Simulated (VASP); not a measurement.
# Cd2SeO (P4/mmm) in VASP: single point with LDA

Aim: the single point of Cd2SeO with LDA.

All numbers are computed with VASP 6.6.1; they aren't measurements. Logs are shortened: lines on timing, memory, paths and dates and some standing lists are left out, and cuts for length are marked.

**1. The cell of the first run**

Symmetry: P4/mmm, No. 123, tetragonal system. The conventional cell has a = 3.768 Å, b = 3.768 Å, c = 5.162 Å, α = 90.00°, β = 90.00°, γ = 90.00°. O (site symmetry 4/mmm) has 6 Cd at 2.58 to 2.66 Å within 3.4 Å. Within 3.4 Å of Cd (site symmetry 4/mmm) lie 2 O at 2.58 Å and 4 Se at 2.66 Å. Cd (site symmetry 4/mmm) has 2 Se at 2.58 Å and 4 O at 2.66 Å within 3.4 Å. Within 3.4 Å of Se (site symmetry 4/mmm) lie 6 Cd at 2.58 to 2.66 Å.

**2. Single point, LDA**

The input, INCAR:

```
PREC = Accurate
ENCUT = 600
EDIFF = 1E-6
ISMEAR = -1
SIGMA = 0.02
LREAL = F
LASPH = T
NELM = 120
ALGO = Normal
ISIF = 2
LWAVE = F
LCHARG = F
GGA = CA
NBANDS = 26
GGA_COMPAT = F
```

The input, KPOINTS:

```
regular mesh
0
Gamma
  6 6 4
```

The input, POSCAR:

```
Cd2SeO
1.0
    3.7675856190      0.0000000000      0.0000000000
    0.0000000000      3.7675856190      0.0000000000
    0.0000000000      0.0000000000      5.1616932236
O Cd Se
1 2 1
Direct
    0.0000000000      0.0000000000      0.0000000000
    0.0000000000      0.0000000000      0.5000000000
    0.5000000000      0.5000000000      0.0000000000
    0.5000000000      0.5000000000      0.5000000000
```

Potentials or basis: VASP PAW LDA potentials, release 64 (O, Cd, Se).

The run is started by

```bash
> cat potpaw_LDA.64/O/POTCAR potpaw_LDA.64/Cd/POTCAR potpaw_LDA.64/Se/POTCAR > POTCAR
> mpirun -np 1 vasp_std > vasp.out
```

OUTCAR:

```text
PREC = Accurate
   ENCUT = 600
   EDIFF = 1E-6
   ISMEAR = -1
   LREAL = F
   LASPH = T
   NELM = 120
   ISIF = 2
   GGA = CA

 ion  position               nearest neighbor table
   1  0.000  0.000  0.000-   2 2.58   2 2.58   3 2.66   3 2.66   3 2.66   3 2.66
   2  0.000  0.000  0.500-   1 2.58   1 2.58   4 2.66   4 2.66   4 2.66   4 2.66   3 3.71   3 3.71
                             3 3.71   3 3.71   3 3.71   3 3.71   3 3.71   3 3.71
   3  0.500  0.500  0.000-   4 2.58   4 2.58   1 2.66   1 2.66   1 2.66   1 2.66   2 3.71   2 3.71
                             2 3.71   2 3.71   2 3.71   2 3.71   2 3.71   2 3.71
   4  0.500  0.500  0.500-   3 2.58   3 2.58   2 2.66   2 2.66   2 2.66   2 2.66

  LATTYP: Found a simple tetragonal cell.
 ALAT       =     3.7675856190
 C/A-ratio  =     1.3700267879

  Lattice vectors:

 A1 = (   3.7675856190,   0.0000000000,   0.0000000000)
 A2 = (   0.0000000000,   3.7675856190,   0.0000000000)
 A3 = (   0.0000000000,   0.0000000000,   5.1616932236)

Analysis of symmetry for initial positions (statically):
=====================================================================
 Subroutine PRICEL returns:
 Original cell was already a primitive cell.

 Routine SETGRP: Setting up the symmetry group for a
 simple tetragonal supercell.

 Subroutine GETGRP returns: Found 16 space group operations
 (whereof 16 operations were pure point group operations)
 out of a pool of 16 trial point group operations.

The static configuration has the point symmetry D_4h.

Analysis of symmetry for dynamics (positions and initial velocities):
=====================================================================
 Subroutine PRICEL returns:
 Original cell was already a primitive cell.

 Routine SETGRP: Setting up the symmetry group for a
 simple tetragonal supercell.

 Subroutine GETGRP returns: Found 16 space group operations
 (whereof 16 operations were pure point group operations)
 out of a pool of 16 trial point group operations.

The dynamic configuration has the point symmetry D_4h.

 Subroutine INISYM returns: Found 16 space group operations
 (whereof 16 operations are pure point group operations),
 and found     1 'primitive' translations

----------------------------------------------------------------------------------------

                                     Primitive cell

  volume of cell :      73.2687

  direct lattice vectors                    reciprocal lattice vectors
     3.767585619  0.000000000  0.000000000     0.265421971  0.000000000  0.000000000
     0.000000000  3.767585619  0.000000000     0.000000000  0.265421971  0.000000000
     0.000000000  0.000000000  5.161693224     0.000000000  0.000000000  0.193734877

  length of vectors
     3.767585619  3.767585619  5.161693224     0.265421971  0.265421971  0.193734877

  position of ions in fractional coordinates (direct lattice)
     0.000000000  0.000000000  0.000000000
     0.000000000  0.000000000  0.500000000
     0.500000000  0.500000000  0.000000000
     0.500000000  0.500000000  0.500000000

  ion indices of the primitive-cell ions
   primitive index   ion index
                 1           1
                 2           2
                 3           3
                 4           4

----------------------------------------------------------------------------------------

 KPOINTS: regular mesh

Automatic generation of k-mesh.
 Grid dimensions read from file:
 generate k-points for:    6    6    4

 Generating k-lattice:

  Cartesian coordinates                     Fractional coordinates (reciprocal lattice)
     0.044236995  0.000000000  0.000000000     0.166666667  0.000000000  0.000000000
     0.000000000  0.044236995  0.000000000     0.000000000  0.166666667  0.000000000
     0.000000000  0.000000000  0.048433719     0.000000000  0.000000000  0.250000000

  Length of vectors
     0.044236995  0.044236995  0.048433719

  Shift w.r.t. Gamma in fractional coordinates (k-lattice)
     0.000000000  0.000000000  0.000000000

 Subroutine IBZKPT returns following result:
 ===========================================

 Found     30 irreducible k-points:

 Following reciprocal coordinates:
            Coordinates               Weight
  0.000000  0.000000  0.000000      1.000000
  0.166667  0.000000  0.000000      4.000000
  0.333333  0.000000  0.000000      4.000000
  0.500000  0.000000  0.000000      2.000000
  0.166667  0.166667  0.000000      4.000000
  0.333333  0.166667  0.000000      8.000000
[... 16 lines left out ...]
  0.333333  0.000000  0.500000      4.000000
  0.500000  0.000000  0.500000      2.000000
 [... further k-points ...]
   k-points           NKPTS =     30   k-points in BZ     NKDIM =     30   number of bands    NBANDS=     26
   number of dos      NEDOS =    301   number of ions     NIONS =      4
   total plane-waves  NPLWV =  37800
   dimension x,y,z NGX =    30 NGY =   30 NGZ =   42
   dimension x,y,z NGXF=    60 NGYF=   60 NGZF=   84
   ions per type =               1   2   1
   NGX,Y,Z   is equivalent  to a cutoff of  13.24, 13.24, 13.53 a.u.
   NGXF,Y,Z  is equivalent  to a cutoff of  26.48, 26.48, 27.05 a.u.
 SYSTEM =  unknown system
   PREC   = accura    normal or accurate (medium, high low for compatibility)
   ISTART =      0    job   : 0-new  1-cont  2-samecut
   ICHARG =      2    charge: 1-file 2-atom 10-const
   ISPIN  =      1    spin polarized calculation?
   LNONCOLLINEAR =      F non collinear calculations
   LSORBIT =      F    spin-orbit coupling
   LASPH  =      T    aspherical Exc in radial PAW
   ENCUT  =  600.0 eV  44.10 Ry    6.64 a.u.   7.52  7.52 10.31*2*pi/ulx,y,z
   NELM   =    120;   NELMIN=  2; NELMDL= -5     # of ELM steps
   EDIFF  = 0.1E-05   stopping-criterion for ELM
   LREAL  =      F    real-space projection
   EDIFFG = 0.1E-04   stopping-criterion for IOM
   NSW    =      0    number of steps for IOM
   IBRION =     -1    ionic relax: 0-MD 1-quasi-New 2-CG
   NFREE  =      0    steps in history (QN), initial steepest desc. (CG)
   ISIF   =      2    stress and relaxation
   ISYM   =      2    0-nonsym 1-usesym 2-fastsym
   POTIM  = 0.5000    time-step for ionic-motion
   TEBEG  =    0.0;   TEEND  =   0.0 temperature during run
   PSTRESS=    0.0 pullay stress
   NELECT =      36.0000    total number of electrons
   NUPDOWN=      -1.0000    fix difference up-down
   EMIN   =  10.00;   EMAX   =-10.00  energy-range for DOS
   EFERMI =   0.00;   METHOD = LEGACY
   ISMEAR =    -1;   SIGMA  =   0.02  broadening in eV -4-tet -1-fermi 0-gaus
   EFERMI_NEDOS =   21; number of points for ismear=-14 and -15
   IALGO  =     38    algorithm
   IMIX   =      4    mixing-type and parameters
     AMIX     =   0.40;   BMIX     =  1.00
     AMIX_MAG =   1.60;   BMIX_MAG =  1.00
  volume/ion in A,a.u.               =      18.32       123.61
  Fermi-wavevector in a.u.,A,eV,Ry     =   1.291823  2.441191 22.705476  1.668805
  Thomas-Fermi vector in A             =   2.423569
   LORBIT       =      0    0 simple, 1 ext, 2 COOP (PROOUT), +10 PAW based schemes
   GGA     = CA    functional components
   LHFCALC =     F    Hartree Fock is set to
   AEXX    =    0.0000 exact exchange contribution
   IVDW    =     0    specifies the selected vdW correction
   LEPSILON=     F    determine dielectric tensor
   LRPA    =     F    only Hartree local field effects (RPA)
 non-spin polarized calculation
  energy-cutoff  :      600.00
  volume of cell :       73.27
 maximum number of plane-waves:      2500
   NGX = 15   NGY = 15   NGZ = 21

 number of electron      36.0000008 magnetization

 Free energy of the ion-electron system (eV)
  ---------------------------------------------------
  ext. energy  EPLUGINS =         0.00000000
  ---------------------------------------------------
  free energy    TOTEN  =       -14.68466025 eV

  energy without entropy =      -14.68443969  energy(sigma->0) =      -14.68454997

 E-fermi :   2.3641     XC(G=0): -11.0072

 val. band max:        2.2884531511   @ k =   0.5000   0.0000   0.2500
 cond. band min:       2.4254230290   @ k =   0.5000   0.0000   0.5000
 fundamental gap:      0.1369698779
 Fermi energy:         2.3641351108

 k-point     1 :       0.0000    0.0000    0.0000
  band No.  band energies     occupation
      1     -13.3511      2.00000
      2     -11.6954      2.00000
      3      -6.0452      2.00000
      4      -5.8767      2.00000
      5      -5.6429      2.00000
      6      -5.6429      2.00000
[... 18 lines left out ...]
     25      12.9851      0.00000
     26      12.9851      0.00000

 k-point     2 :       0.1667    0.0000    0.0000
  band No.  band energies     occupation
      1     -13.3010      2.00000
      2     -11.5703      2.00000
      3      -6.0252      2.00000
      4      -6.0014      2.00000
      5      -5.6750      2.00000
      6      -5.6190      2.00000
[... 18 lines left out ...]
     25      12.2955      0.00000
     26      12.5479      0.00000

 k-point     3 :       0.3333    0.0000    0.0000
  band No.  band energies     occupation
      1     -13.2005      2.00000
      2     -11.2820      2.00000
      3      -6.2266      2.00000
      4      -6.1170      2.00000
      5      -5.7457      2.00000
      6      -5.5784      2.00000
[... 18 lines left out ...]
     25      11.9827      0.00000
     26      12.2363      0.00000

 k-point     4 :       0.5000    0.0000    0.0000
  band No.  band energies     occupation
      1     -13.1502      2.00000
      2     -11.1124      2.00000
      3      -6.3292      2.00000
      4      -6.2630      2.00000
      5      -5.7844      2.00000
      6      -5.5227      2.00000
[... 18 lines left out ...]
     25      11.7041      0.00000
     26      12.2391      0.00000

 k-point     5 :       0.1667    0.1667    0.0000
  band No.  band energies     occupation
      1     -13.2624      2.00000
      2     -11.4694      2.00000
      3      -6.1182      2.00000
      4      -5.9711      2.00000
      5      -5.6916      2.00000
      6      -5.6292      2.00000
[... 18 lines left out ...]
     25      10.9611      0.00000
     26      11.5161      0.00000

 k-point     6 :       0.3333    0.1667    0.0000
  band No.  band energies     occupation
      1     -13.1855      2.00000
      2     -11.2466      2.00000
      3      -6.2274      2.00000
      4      -5.9415      2.00000
      5      -5.7578      2.00000
      6      -5.6502      2.00000
[... 427 lines left out ...]
 k-point    21 :       0.0000    0.0000    0.5000
  band No.  band energies     occupation
      1     -13.2437      2.00000
      2     -11.5586      2.00000
      3      -6.1632      2.00000
      4      -6.0275      2.00000
      5      -5.8698      2.00000
      6      -5.5603      2.00000
[... 18 lines left out ...]
     25      10.5000      0.00000
     26      11.4769      0.00000

 k-point    22 :       0.1667    0.0000    0.5000
  band No.  band energies     occupation
      1     -13.2070      2.00000
      2     -11.4006      2.00000
      3      -6.2061      2.00000
      4      -6.0315      2.00000
      5      -6.0231      2.00000
      6      -5.5886      2.00000
[... 18 lines left out ...]
     25      10.7713      0.00000
     26      11.5399      0.00000

 k-point    23 :       0.3333    0.0000    0.5000
  band No.  band energies     occupation
      1     -13.1318      2.00000
      2     -11.0350      2.00000
      3      -6.2895      2.00000
      4      -6.2847      2.00000
      5      -6.1709      2.00000
      6      -5.6761      2.00000
[... 18 lines left out ...]
     25       9.8404      0.00000
     26      11.0271      0.00000

 k-point    24 :       0.5000    0.0000    0.5000
  band No.  band energies     occupation
      1     -13.0931      2.00000
      2     -10.8166      2.00000
      3      -6.3933      2.00000
      4      -6.3699      2.00000
      5      -6.3307      2.00000
      6      -5.7062      2.00000
[... 18 lines left out ...]
     25       9.6002      0.00000
     26      10.8908      0.00000

 [... further k-points ...]

------------------------ aborting loop because EDIFF is reached ----------------------------------------

  FORCE on cell =-STRESS in cart. coord.  units (eV):
  Direction    XX          YY          ZZ          XY          YZ          ZX
  --------------------------------------------------------------------------------------
  -------------------------------------------------------------------------------------
  Total       -2.0062056     -2.0062056     -1.8806583      0.0000000      0.0000000     -0.0000000
  in kB      -43.8699935    -43.8699935    -41.1246312      0.0000000      0.0000000     -0.0000000
  external PRESSURE =     -42.9548728 kB  Pullay stress =       0.0000000 kB

 VOLUME and BASIS-vectors are now :
 -----------------------------------------------------------------------------
  energy-cutoff  :      600.00
  volume of cell :       73.27
      direct lattice vectors                 reciprocal lattice vectors
     3.767585619  0.000000000  0.000000000     0.265421971  0.000000000  0.000000000
     0.000000000  3.767585619  0.000000000     0.000000000  0.265421971  0.000000000
     0.000000000  0.000000000  5.161693224     0.000000000  0.000000000  0.193734877

 POSITION                                       TOTAL-FORCE (eV/Angst)
 -----------------------------------------------------------------------------------
      0.00000      0.00000      0.00000         0.000000      0.000000      0.000000
      0.00000      0.00000      2.58085         0.000000      0.000000      0.000000
      1.88379      1.88379      0.00000         0.000000      0.000000      0.000000
      1.88379      1.88379      2.58085         0.000000      0.000000      0.000000
 -----------------------------------------------------------------------------------
    total drift:                                0.000000      0.000000      0.000000

  FREE ENERGIE OF THE ION-ELECTRON SYSTEM (eV)
  ---------------------------------------------------
  free  energy   TOTEN  =       -14.6846602525 eV

  energy  without entropy=      -14.6844396884  energy(sigma->0) =      -14.68454997
```

Run time: 51 s. Hardware: 1 thread of Intel Xeon (Emerald Rapids), shared host; peak memory 0.2 GiB.

Results:

| Quantity | Value |
| --- | --- |
| Free energy | -14.6847 eV |
| Pressure | -4.3 GPa |
| Band gap on the k mesh | zero (bands 18 and 19 overlap by 0.63 eV) |

Stress tensor (GPa, compression positive):
```
-4.39  0.00  0.00
 0.00 -4.39  0.00
 0.00  0.00 -4.11
```

Caveat: the cell stands under tension; semilocal functionals underestimate gaps, and a narrow one can read as zero.

The gap in the log of VASP goes by the Fermi energy; the results here count the filled bands.